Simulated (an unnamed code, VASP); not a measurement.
**InTe in two plane-wave programs**

Wanted: the spread between two codes on one cell, functional and k mesh. Of the first pair: The structure shown is the end of the unnamed-code relaxation below.

Method: plane waves, with VASP 6.6.1 beside it; PBE, in the unnamed code.

## Step 1: The structure

The cell holds 4 atoms: 2 In and 2 Te. Cell: a = 4.383 Å, b = 4.383 Å, c = 34.500 Å, α = 90.0°, β = 90.0°, γ = 120.0°. Vacuum lies along c.

## Step 2: unnamed code: relaxation, PBE

The unnamed code runs on its PAW soft_1 files.

This run makes the geometry at which the two programs are then compared.

input.yaml

```yaml
crystal:
  lattice:
    - [4.383239342, 0.0, 0.0]
    - [-2.191619671, 3.7959966211, 0.0]
    - [0.0, 0.0, 34.500008]
  atoms:
    - { symbol: In, position: [0.3333333333, 0.6666666667, 0.3597463022] }
    - { symbol: In, position: [0.3333333333, 0.6666666667, 0.2779347093] }
    - { symbol: Te, position: [0.6666666667, 0.3333333333, 0.3998381146] }
    - { symbol: Te, position: [0.6666666667, 0.3333333333, 0.2378428969] }
  periodic: [true, true, false]
kpoints:
  mp_grid: { grid: [9, 9, 1] }
hamiltonian:
  xc: pbe
  pseudopotentials: { kind: paw, paw: { folder: soft_1 } }
scf:
  occupations: { method: fixed }
output:
  forces: true
  stress: true
  eigenvalues: true
  write_density: true
  write_potential: true
  elf: true
  volumetric_format: npy
relax:
  adjacent_minimum: "off"
  f_tol: 0.001
  max_steps: 60
  cell: { stress_2d_tol: 0.002 }
```

On the command line:

```
$ dft run input.yaml --threads 4 --pin off --max-ram 16384MiB --backend cpu --events-out ev --progress --plain --runs-dir out
```

Numbers of over 12 decimals in the logs are rounded to 6 here.

The program printed:

```text
Engine: dft, x86_64-unknown-linux-gnu
Pseudopotentials: kind: paw
Pseudopotential: In, paw, valence charge 13, recommended cutoff 420 eV (normal), soft_1/In.paw
Pseudopotential: Te, paw, valence charge 16, recommended cutoff 420 eV (normal), soft_1/Te.paw
Functional definition: PBE
  parameter kappa = 0.804
  parameter beta = 0.066725
  exchange = pbe_x(kappa = kappa, mu = beta*pi^2/3)
  correlation = pbe_c(beta = beta)
Crystal: 4 atoms, lattice volume = 574.037 Å³
Basis set: ecut = 420 eV, 11293 PW (Γ), exchange–correlation on 60×60×480 points (8 copies of the dense FFT grid, shifted against one another)
Bands: 35, of which v1, the nominal top of the filled ones, is band 29 counted from 1 (28 counted from 0)
Symmetry: 12 space group operations
Space group: P-6m2 (ITA 187), of the structure as read, at distance tolerance 8.3e-5 Å
k-points: 12 of 81 (time reversal used)
Non-local potential: In, projectors of the file, l = 0: 2, l = 1: 2, l = 2: 2, l = 3: 1
Non-local potential: Te, projectors of the file, l = 0: 2, l = 1: 2, l = 2: 2, l = 3: 1
PAW form: soft (Blöchl's): semilocal exchange-correlation on the pseudo side does not see the compensation charge
PAW one-centre angular grid: In, 590 points (default); XC on 64 Gauss nodes
PAW one-centre angular grid: Te, 590 points (default); XC on 64 Gauss nodes
Initial density: superposition of atomic densities (neutral atoms: chi_scale 0, normalization atom)
Initial wavefunctions: pseudopotential atomic-orbital guess
Functional: x = pbe(κ = 0.804, μ = 0.219515), c = pbe(β = 0.066725)
iter 1 solved again at ethr=1.60e-3 eV; its pass at ethr=3.10e-3 eV (dr2=9.30e-1 eV) is discarded
SCF iter   1: F=—  HF=-25157.470403 eV  |F-HF|=—  |Δ(HF+E_count)|=         —  Δρ=1.03e-2  dr2=9.29e-1  ethr=1.60e-3  ⟨swp⟩=1.4  Hψ=2269  notcnv=0  defer=46
preconditioner: auto → Resta (q_TF=auto, 1.862 Å⁻¹)  ε∞=1.6  [insulator: Δε(μ)=1.382 eV  Ē_g=12.834 eV  n_scr=74 (ndim 8)  ℏωp=9.6 eV  f_vac=0.718  ε∞_Penn≈1.6  vacuum switching on, ρ_ref=1.2e-2 e/Å³]
SCF iter   2: F=—  HF=-25157.323602 eV  |F-HF|=—  |Δ(HF+E_count)|=   1.47e-1  Δρ=5.64e-3  dr2=2.95e-1  ethr=1.60e-3  ⟨swp⟩=3.9  Hψ=736  notcnv=0  defer=48
SCF iter   3: F=—  HF=-25157.327047 eV  |F-HF|=—  |Δ(HF+E_count)|=   3.45e-3  Δρ=3.07e-3  dr2=2.12e-1  ethr=5.08e-4  ⟨swp⟩=4.0  Hψ=854  notcnv=0  defer=48
SCF iter   4: F=—  HF=-25157.296464 eV  |F-HF|=—  |Δ(HF+E_count)|=   3.06e-2  Δρ=9.26e-4  dr2=4.14e-3  ethr=3.66e-4  ⟨swp⟩=3.0  Hψ=527  notcnv=0  defer=48
SCF iter   5: F=—  HF=-25157.298618 eV  |F-HF|=—  |Δ(HF+E_count)|=   2.15e-3  Δρ=3.28e-4  dr2=6.89e-4  ethr=7.13e-6  ⟨swp⟩=3.4  Hψ=1000  notcnv=0  defer=48
SCF iter   6: F=—  HF=-25157.298573 eV  |F-HF|=—  |Δ(HF+E_count)|=   4.45e-5  Δρ=1.39e-4  dr2=7.15e-5  ethr=1.19e-6  ⟨swp⟩=2.2  Hψ=684  notcnv=0  defer=48
SCF iter   7: F=—  HF=-25157.298709 eV  |F-HF|=—  |Δ(HF+E_count)|=   1.35e-4  Δρ=3.19e-5  dr2=1.09e-5  ethr=1.23e-7  ⟨swp⟩=3.2  Hψ=847  notcnv=0  defer=48
SCF iter   8: F=—  HF=-25157.298708 eV  |F-HF|=—  |Δ(HF+E_count)|=   8.96e-7  Δρ=1.17e-5  dr2=1.25e-6  ethr=1.88e-8  ⟨swp⟩=2.5  Hψ=765  notcnv=0  defer=48
SCF iter   9: F=-25157.298708 eV  HF=-25157.298708 eV  |F-HF|=2.15e-8  |Δ(HF+E_count)|=   8.98e-8  Δρ=2.45e-6  dr2=4.08e-8  ethr=1.72e-10  ⟨swp⟩=30.7  Hψ=5645  notcnv=0
SCF 1 converged in 9 iterations: F = -25157.298708 eV  dr2 = 4.08e-8
  greatest PAW one-centre occupation: 0.998 electrons in one spin orbital (limit 2), on the Te atom at site 2 (counted from 0), in its partial waves of l = 2
relax step   1: F+E_penalty+E_count = -25157.29870780 eV  Δ(F+E_penalty+E_count) = +0.000e0 eV  max|allowed force component| = 4.067e-4 eV/Å  Δτ_max = 0.0000 Å  P = -0.000 N/m  Ω = 574.037 Å³  fix = [c, alpha, beta]  reactions: c +0.000 N/m  (9 SCF iters, dr2 threshold 1.00e-7 eV, accepted)
Initial density: handed on by an earlier stage of this run
Initial wavefunctions: pseudopotential atomic-orbital guess (no wavefunctions were taken with the density)
iter 1 solved again at ethr=3.29e-7 eV; its pass at ethr=3.10e-3 eV (dr2=1.91e-4 eV) is discarded
SCF iter   1: F=—  HF=-25157.298629 eV  |F-HF|=—  |Δ(HF+E_count)|=         —  Δρ=2.46e-6  dr2=3.68e-8  ethr=3.29e-7  ⟨swp⟩=5.1  Hψ=3358  notcnv=0  defer=48
eigensolver tolerance schedule: the retry pair's looser diagonalisation over-reported the residual by 5181.67 of it (diagonalisation noise at 1.22 of the residual, at the tolerance the schedule requests for it); recorded, not acted on — ethr = c·dr2/N_el stays at c = 1.0e-1
preconditioner: auto → Resta (q_TF=auto, 1.862 Å⁻¹)  ε∞=1.5  [insulator: Δε(μ)=1.345 eV  Ē_g=13.073 eV  n_scr=74 (ndim 8)  ℏωp=9.6 eV  f_vac=0.724  ε∞_Penn≈1.5  vacuum switching on, ρ_ref=1.2e-2 e/Å³]
SCF iter   2: F=—  HF=-25157.298708 eV  |F-HF|=—  |Δ(HF+E_count)|=   7.85e-5  Δρ=1.13e-6  dr2=8.02e-9  ethr=6.35e-11  ⟨swp⟩=5.4  Hψ=1554  notcnv=0  defer=48
SCF iter   3: F=—  HF=-25157.298708 eV  |F-HF|=—  |Δ(HF+E_count)|=  8.88e-10  Δρ=5.50e-7  dr2=2.16e-9  ethr=1.38e-11  ⟨swp⟩=3.3  Hψ=831  notcnv=0  defer=48
SCF iter   4: F=—  HF=-25157.298708 eV  |F-HF|=—  |Δ(HF+E_count)|=   1.80e-9  Δρ=2.69e-7  dr2=2.14e-9  ethr=3.72e-12  ⟨swp⟩=2.9  Hψ=763  notcnv=0  defer=48
SCF iter   5: F=—  HF=-25157.298708 eV  |F-HF|=—  |Δ(HF+E_count)|=  6.55e-11  Δρ=9.97e-8  dr2=7.88e-11  ethr=3.69e-12  ⟨swp⟩=2.8  Hψ=562  notcnv=0  defer=48
SCF iter   6: F=—  HF=-25157.298708 eV  |F-HF|=—  |Δ(HF+E_count)|=  1.16e-10  Δρ=2.02e-8  dr2=4.49e-12  ethr=1.36e-13 (applied; sched 1.00e-12)  ⟨swp⟩=2.8  Hψ=726  notcnv=0  defer=48
SCF iter   7: F=—  HF=-25157.298708 eV  |F-HF|=—  |Δ(HF+E_count)|=  6.55e-11  Δρ=5.17e-9  dr2=1.35e-13  ethr=7.74e-15 (applied; sched 1.00e-12)  ⟨swp⟩=2.8  Hψ=819  notcnv=0  defer=48
SCF iter   8: F=-25157.298708 eV  HF=-25157.298708 eV  |F-HF|=2.18e-11  |Δ(HF+E_count)|=  3.64e-11  Δρ=1.90e-9  dr2=1.46e-14  ethr=1.00e-12  ⟨swp⟩=24.6  Hψ=3356  notcnv=0
SCF 2 converged in 8 iterations: F = -25157.298708 eV  dr2 = 1.46e-14
relax step   2: F+E_penalty+E_count = -25157.29870783 eV  Δ(F+E_penalty+E_count) = -2.244e-8 eV  max|allowed force component| = 4.182e-4 eV/Å  Δτ_max = 0.0000 Å  P = -0.000 N/m  Ω = 574.037 Å³  fix = [c, alpha, beta]  reactions: c +0.000 N/m  stress off target by 3.32e-4 N/m on what of the cell is left free  SCF on the basis re-selected at this cell (its energy is not comparable with the rows above)  (8 SCF iters)
basis re-selected at this cell: Δ(F+E_penalty+E_count) = -2.244e-8 eV, ΔP = +0.000 N/m vs the last step (what re-selecting the basis moved, of the pressure what is left beyond the Pulay correction that the steps carried, after the strain that the cell walked since its last selection, with what the two solves' SCF thresholds leave and, on support functions, any second-order correction that the steps lacked; it is no m [...]
WARN: The output density's exchange-correlation potential varies sharply where the density is thin. Do not read a vacuum level from v_tot or v_xc, or from such a field of the output density. On a cell that repeats whose density bears no net charge and no dipole along the vacuum's axis use v_es (v_loc + v_h of the components); under efield.dipole_correction with no amplitude use v_es + v_field, which holds any externa [...]
SCF converged after 8 iterations
Free energy (F): -25157.298708 eV
Harris-Foulkes:  -25157.298708 eV  (|F-HF|=2.18e-11)
Internal energy: -25157.298708 eV  (E = F + TS)
E sigma→0 (E₀):  -25157.298708 eV
Fermi energy:    -5.411886 eV
--- Per-component energies (eV) ---
  E_band       = -1385.712561
  E_kinetic    = 778.201324
  E_local      = -114968.072859  (includes V_loc(G=0)·N_el)
  E_nonlocal   = 786.160892
  E_hartree    = 56872.804385
  E_xc         = -528.692646
  E_vxc        = -379.619182  (∫ρ·V_xc dr)
  E_paw        = -17761.871201  (= ΣΔE_a)
  E_vpaw       = -1347.992017  (= ΣTr[D̂ρ^β])
  E_aug_tail   = 0.000497  (compensation charges beyond the density's cutoff)
  E_ewald      = 49664.170899
  E_smearing   = -0.000000  (= −TS)
  E_closure    = 0.000000  (closes the sum)
  Σ components = -25157.298708   (vs F -25157.298708, Δ=0.00e0)
--- Forces (eV/Å), atoms counted from 1 ---
  atom   1  In    -0.00000000    -0.00000000    -0.00041823
  atom   2  In    -0.00000000    -0.00000000     0.00041823
  atom   3  Te     0.00000000     0.00000000     0.00015504
  atom   4  Te     0.00000000     0.00000000    -0.00015504
  max |Σ_I F_I| component: 1.43e-16 eV/Å
--- 2D stress c σ (N/m, compression-positive) ---
       -0.000332       0.000000       0.000000
        0.000000      -0.000332       0.000000
        0.000000       0.000000       0.000000
  P = ½ c Tr σ = -0.0003 N/m
--- Band table (eV; the first three rows and the last of 12) ---
  k-point 0: bands = [... 25 lower, -5.8386, -5.7302, -5.7302, -5.4638, -4.0668, -3.1874, -1.6593 (-1.6593°), -1.6593 (-1.6593°), ... 2 higher]
  k-point 1: bands = [... 25 lower, -6.3540, -5.9959, -5.8678, -5.4119, -3.5228, -2.6939, -1.9483, -1.4936 (-1.4936°), ... 2 higher]
  k-point 2: bands = [... 25 lower, -6.9514, -6.3379, -6.1738, -5.5271, -3.2270, -2.9915, -1.4131 (-1.4131°), -1.2177 (-1.2177°), ... 2 higher]
  k-point 11: bands = [... 25 lower, -7.9676, -7.0191, -6.7052, -6.5277, -3.1301, -3.0745, -1.5580, -0.9453, ... 2 higher]
  ° read free of the cell's end (the report's vacuum.weakly_bound_levels)
--- Relaxed structure (1 steps of the walk, 1 accepted, 1 SCFs on fresh bases) ---
  F+E_penalty+E_count = -25157.29870783 eV   max|allowed force component| = 4.182e-4 eV/Å   (the final SCF, on the basis selected at the relaxed cell)
  cell:  # Å, volume = 574.0374 Å³
    - [4.383239, 0.0, 0.0]
    - [-2.191620, 3.795997, 0.0]
    - [0.0, 0.0, 34.500008]
  atoms:
    - { symbol: In, position: [0.333333, 0.666667, 0.3597463022] }
    - { symbol: In, position: [0.333333, 0.666667, 0.277935] }
    - { symbol: Te, position: [0.666667, 0.333333, 0.3998381146] }
    - { symbol: Te, position: [0.666667, 0.333333, 0.2378428969] }
```

It took 13 s on 4 threads of Intel Xeon Platinum 8488C (Sapphire Rapids), shared host; peak memory 1.1 GiB.

## Step 3: VASP: single point, PBE, relaxed cell, pair 1

The same cell, functional and mesh now go to VASP, with its own data sets.

Lines of VASP's logs that name or quote its potential files are left out.

INCAR

```
SYSTEM = InTe
PREC = Accurate
ENCUT = 400
EDIFF = 1E-06
NELM = 120
ISMEAR = 0
SIGMA = 0.01
LREAL = .FALSE.
ALGO = Normal
GGA = PE
NBANDS = 25
LORBIT = 11
LWAVE = .FALSE.
LCHARG = .FALSE.
ISIF = 2
LDIPOL = .TRUE.
IDIPOL = 3
DIPOL = 0.5 0.5 0.319
LVHAR = .TRUE.
LASPH = .TRUE.
GGA_COMPAT = .FALSE.
EFERMI = MIDGAP
NELMDL = -8
KPAR = 2
```

POSCAR

```
InTe
1.0
    4.3832393420      0.0000000000      0.0000000000
   -2.1916196710      3.7959966211      0.0000000000
    0.0000000000      0.0000000000     34.5000080000
In Te
2 2
Direct
    0.3333333333      0.6666666667      0.3597463022
    0.3333333333      0.6666666667      0.2779347093
    0.6666666667      0.3333333333      0.3998381146
    0.6666666667      0.3333333333      0.2378428969
```

KPOINTS

```
Automatic mesh
0
Gamma
9 9 1
0 0 0
```

Potentials, in the order of the species: In_d and Te (PBE family, release 64).

On the command line:

```
$ mpirun -np 2 vasp_std
```

The program printed:

```text
[banner, memory and clock lines left out]
running    2 mpi-ranks, on    1 nodes
 distrk:  each k-point on    1 cores,    2 groups
 distr:  one band on    1 cores,    1 groups

 POSCAR found type information on POSCAR InTe
 POSCAR found :  2 types and       4 ions
 LDA part: xc-table for (Slater+PW92), standard interpolation
 POSCAR, INCAR and KPOINTS ok, starting setup
 FFT: planning ... GRIDC
 FFT: planning ... GRID_SOFT
 FFT: planning ... GRID
 WAVECAR not read
 entering main loop
       N       E                     dE             d eps       ncg     rms          rms(c)
DAV:   1     0.248799194118E+03    0.24880E+03   -0.12852E+04   752   0.919E+02
DAV:   2     0.975504876621E+01   -0.23904E+03   -0.23570E+03   718   0.263E+02
DAV:   3    -0.121572133039E+02   -0.21912E+02   -0.21838E+02   789   0.102E+02
DAV:   4    -0.129422968602E+02   -0.78508E+00   -0.78471E+00   804   0.229E+01
DAV:   5    -0.129608780714E+02   -0.18581E-01   -0.18581E-01   968   0.321E+00
DAV:   6    -0.129614254533E+02   -0.54738E-03   -0.54738E-03   918   0.425E-01
DAV:   7    -0.129614483475E+02   -0.22894E-04   -0.22894E-04   984   0.871E-02
DAV:   8    -0.129614494353E+02   -0.10879E-05   -0.10879E-05   768   0.166E-02    0.703E+00
DAV:   9    -0.127786235301E+02    0.18283E+00   -0.40112E-01   782   0.764E+00    0.456E+00
DAV:  10    -0.127681788249E+02    0.10445E-01   -0.30308E-01   867   0.388E+00    0.100E+00
DAV:  11    -0.127625210993E+02    0.56577E-02   -0.27376E-02   805   0.181E+00    0.712E-01
DAV:  12    -0.127628441158E+02   -0.32302E-03   -0.42599E-03   796   0.388E-01    0.214E-01
DAV:  13    -0.127630955253E+02   -0.25141E-03   -0.39506E-04   792   0.120E-01    0.503E-02
DAV:  14    -0.127632076041E+02   -0.11208E-03   -0.15313E-04   686   0.594E-02    0.281E-02
[...]
DAV:  18    -0.127634448441E+02   -0.68289E-04   -0.56149E-06   586   0.947E-03    0.258E-03
DAV:  19    -0.127634586200E+02   -0.13776E-04   -0.29752E-07   576   0.380E-03    0.152E-03
DAV:  20    -0.127634821871E+02   -0.23567E-04   -0.12569E-06   525   0.327E-03    0.153E-03
DAV:  21    -0.127634860862E+02   -0.38991E-05   -0.49009E-08   568   0.105E-03    0.126E-03
DAV:  22    -0.127634914359E+02   -0.53497E-05   -0.84426E-08   473   0.116E-03    0.213E-04
DAV:  23    -0.127634933884E+02   -0.19525E-05   -0.33681E-08   501   0.634E-04    0.727E-04
DAV:  24    -0.127634944545E+02   -0.10661E-05   -0.11012E-08   460   0.514E-04    0.188E-04
DAV:  25    -0.127634948677E+02   -0.41316E-06   -0.89653E-09   458   0.375E-04
   1 F= -.12763495E+02 E0= -.12763495E+02  d E =0.000000E+00
```

From OUTCAR (step 3):

```text
ion  position               nearest neighbor table
   1  0.333  0.667  0.360-   2 2.82   3 2.88   3 2.88   3 2.88
   2  0.333  0.667  0.278-   1 2.82   4 2.88   4 2.88   4 2.88
   3  0.667  0.333  0.400-   1 2.88   1 2.88   1 2.88
   4  0.667  0.333  0.238-   2 2.88   2 2.88   2 2.88

  LATTYP: Found a hexagonal cell.
 ALAT       =     4.3832393420
 C/A-ratio  =     7.8708930332

 Subroutine GETGRP returns: Found 12 space group operations
 (whereof  6 operations were pure point group operations)

The static configuration has the point symmetry C_3v.
 The point group associated with its full space group is D_3h.

 Found     12 irreducible k-points:

   k-points           NKPTS =     12   k-points in BZ     NKDIM =     12   number of bands    NBANDS=     25

   dimension x,y,z NGX =    30 NGY =   30 NGZ =  240
   dimension x,y,z NGXF=    60 NGYF=   60 NGZF=  480

   ENCUT  =  400.0 eV  29.40 Ry    5.42 a.u.   7.15  7.15 56.26*2*pi/ulx,y,z

   NELECT =      38.0000    total number of electrons

 k-points in reciprocal lattice and weights: Automatic mesh
   0.00000000  0.00000000  0.00000000       0.012
   0.11111111  0.00000000  0.00000000       0.074
   0.22222222 -0.00000000  0.00000000       0.074
   0.33333333  0.00000000  0.00000000       0.074
   0.44444444 -0.00000000  0.00000000       0.074
   0.11111111  0.11111111  0.00000000       0.074
   0.22222222  0.11111111  0.00000000       0.148
   0.33333333  0.11111111  0.00000000       0.148
   0.44444444  0.11111111  0.00000000       0.074
   0.22222222  0.22222222  0.00000000       0.074
   0.33333333  0.22222222  0.00000000       0.148
   0.33333333  0.33333333  0.00000000       0.025

 dipolmoment           0.000000      0.000000     -0.000000 electrons x Angstroem

 average (electrostatic) potential at core
       1-103.8219       2-103.8219       3 -96.6699       4 -96.6699

 E-fermi :  -2.3738

 k-point     1 :       0.0000    0.0000    0.0000
  band No.  band energies     occupation
    ...
     15      -3.4698      2.00000
     16      -3.4698      2.00000
     17      -3.3610      2.00000
     18      -3.3610      2.00000
     19      -3.0892      2.00000
     20      -1.7135      0.00000
     21      -0.8302      0.00000
     22       0.7061      0.00000
     23       0.7061      0.00000
     24       1.8521      0.00000
    ...

 k-point     2 :       0.1111    0.0000    0.0000
  band No.  band energies     occupation
    ...
     15      -4.1470      2.00000
     16      -3.9880      2.00000
     17      -3.6274      2.00000
     18      -3.4990      2.00000
     19      -3.0340      2.00000
     20      -1.1639      0.00000
     21      -0.3350      0.00000
     22       0.4182      0.00000
     23       0.8732      0.00000
     24       1.5036      0.00000
    ...

 k-point     3 :       0.2222   -0.0000    0.0000
  band No.  band energies     occupation
    ...
     15      -5.0682      2.00000
     16      -4.5810      2.00000
     17      -3.9700      2.00000
     18      -3.8056      2.00000
     19      -3.1473      2.00000
     20      -0.8632      0.00000
     21      -0.6270      0.00000
     22       0.9502      0.00000
     23       1.1525      0.00000
     24       1.2483      0.00000
    ...

  Total       -0.0206332     -0.0206332     -0.0015633      0.0000000      0.0000000      0.0000000
  in kB       -0.0575887     -0.0575887     -0.0043633      0.0000000      0.0000000      0.0000000
  external PRESSURE =      -0.0398469 kB  Pullay stress =       0.0000000 kB

  energy-cutoff  :      400.00
  volume of cell :      574.04
      direct lattice vectors                 reciprocal lattice vectors
     4.383239342  0.000000000  0.000000000     0.228141774  0.131717715  0.000000000
    -2.191619671  3.795996621  0.000000000     0.000000000  0.263435429  0.000000000
     0.000000000  0.000000000 34.500008000     0.000000000  0.000000000  0.028985501

 POSITION                                       TOTAL-FORCE (eV/Angst)
 -----------------------------------------------------------------------------------
     -0.00000      2.53066     12.41125         0.000000      0.000000     -0.011602
     -0.00000      2.53066      9.58875         0.000000      0.000000      0.011602
      2.19162      1.26533     13.79442        -0.000000     -0.000000      0.012233
      2.19162      1.26533      8.20558        -0.000000     -0.000000     -0.012233
 -----------------------------------------------------------------------------------
    total drift:                                0.000000     -0.000000     -0.000069

  FREE ENERGIE OF THE ION-ELECTRON SYSTEM (eV)
  ---------------------------------------------------
  free  energy   TOTEN  =       -12.7634948677 eV

  energy  without entropy=      -12.7634948677  energy(sigma->0) =      -12.76349487

 vacuum level on the upper side and lower side of the slab         2.378         2.378

 total charge
# of ion       s       p       d       tot
------------------------------------------
    1        0.881   0.621   9.863  11.366
    2        0.881   0.621   9.863  11.366
    3        1.380   1.986   0.018   3.385
    4        1.380   1.986   0.018   3.385
--------------------------------------------------
tot          4.522   5.215  19.763  29.501

[... 3 further parts left out ...]
```

The run ends at a pressure of 0.00 GPa, with forces up to 0.012 eV/Å.

## Step 4: Comparison

Known differences besides the potentials themselves: fixed occupations in the unnamed code, narrow Gaussian smearing in VASP; the unnamed code cuts the interaction across the vacuum, VASP repeats the sheet with a dipole correction (LDIPOL); the data sets hold 58 valence electrons in the unnamed code (on its PAW soft_1 files) and 38 in VASP; the cutoff is 420 eV in the unnamed code and 400 eV in VASP. Total energies have different zeros and are not compared.

The two programs side by side:

| quantity | unnamed code | VASP | difference |
| --- | --- | --- | --- |
| gap on the k mesh (eV) | 1.345 | 1.321 | +0.025 |

The largest component of a force difference here is 12 meV/Å. A gap on the mesh is an upper bound, since the band edges may lie between its points. Where the cell holds vacuum, a pressure given here is an average over it and none of the material.

(Part 1 of 2 ends here.)

[Lines on the potential files, build, host, timing and source positions are cut from VASP's logs without a mark.]

[Logs are printed without paths, hosts, clocks, repeated set-up lines and the standing remarks that a program may print on its own settings, such as how far it seeks lower states.]

[Hosts, paths, dates, database ids (printed as entryN), source tags and the programs' standing remarks are cut or masked in the printed files.]

[VASP runs that did not converge can be left out without a line of their own.]
